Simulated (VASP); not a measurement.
Energy against volume of IrO2 (rutile). All values below come from revPBE GGA, VASP's PBE PAW potentials (set 64) (plane waves; VASP). Settings: 520 eV cut-off, 7×7×10 Γ-centred mesh, first-order Methfessel-Paxton smearing of 0.10 eV, potentials Ir O.

Shape and ions are relaxed at each volume.

| V (Å³/atom) | E (eV/atom) |
|---|---|
| 10.448 | -6.58580 |
| 10.781 | -6.61340 |
| 11.115 | -6.62233 |
| 11.448 | -6.61558 |

### Question
Fit these four points and predict the energy of the run at 11.782 Å³/atom.

### Answer
A cubic in V^(−2/3), the third-order Birch-Murnaghan form, passes through the four points with V0 = 11.13 Å³/atom and B0 = 249 GPa, and gives -6.5957 eV/atom there. The run gave -6.5957 eV/atom, -0.0 meV/atom from the fit; all five points give B0 = 249 GPa.

The compound is IrO2 in the rutile structure. It was relaxed first.
